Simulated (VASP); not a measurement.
An input for Quantum ESPRESSO's pw.x (written as the equivalent of a VASP run, and not itself run):

```
&CONTROL
  calculation = 'vc-relax'
  pseudo_dir = './pseudo'
  outdir = './out'
  tprnfor = .true.
  tstress = .true.
  nstep = 40
  forc_conv_thr = 0.00078
/
&SYSTEM
  ibrav = 0
  nat = 3
  ntyp = 2
  ecutwfc = 76
  occupations = 'smearing'
  smearing = 'methfessel-paxton'
  degauss = 0.00735
  input_dft = 'pz'
/
&ELECTRONS
  conv_thr = 7.3e-08
  electron_maxstep = 100
/
&IONS
/
&CELL
  press = 50
/
ATOMIC_SPECIES
  Al 26.982 Al.upf
  B 10.810 B.upf
CELL_PARAMETERS angstrom
     1.4755563   -2.5557380    0.0000000
     1.4755563    2.5557380   -0.0000000
    -0.0000000    0.0000000    3.2062564
ATOMIC_POSITIONS crystal
  Al   0.0000000  0.0000000  0.0000000
  B    0.3333330  0.6666670  0.5000000
  B    0.6666670  0.3333330  0.5000000
K_POINTS automatic
  12 12 10 0 0 0
```

Question: Write the VASP files for the same calculation (LDA).

Answer: This is not unique; one that fits is 
POSCAR:
```
AlB2
1
    1.4755563036    -2.5557380346     0.0000000000
    1.4755563036     2.5557380346    -0.0000000000
   -0.0000000000     0.0000000000     3.2062563683
Al B
1 2
Direct
  0.0000000000   0.0000000000   0.0000000000
  0.3333330000   0.6666670000   0.5000000000
  0.6666670000   0.3333330000   0.5000000000
```

### INCAR
```
ALGO = Normal
EDIFF = 1E-6
EDIFFG = -0.02
ENCUT = 620
IBRION = 2
ISIF = 3
ISMEAR = 1
LASPH = .TRUE.
LCHARG = .FALSE.
LREAL = .FALSE.
LWAVE = .FALSE.
NELM = 100
NSW = 40
PREC = Accurate
PSTRESS = 50
SIGMA = 0.1
SYSTEM = AlB2
```

### KPOINTS
```
K-points
0
G
12 12 10
```

POTCAR, in this order: Al B (LDA.64 set). Program: vasp_std.

Limits of the translation: the potentials are each code's own (VASP's PAW set, PseudoDojo norm-conserving files in pw.x), so ENCUT and ecutwfc are chosen apart and not converted; conv_thr bounds pw.x's estimated SCF error, while EDIFF bounds the energy change between steps; forc_conv_thr acts on force components and is met together with etot_conv_thr.

The compound is AlB2 in the AlB2 type structure. This run relaxes it under an external pressure of 5 GPa. Symmetry was kept, so distortions that lower it aren't found.
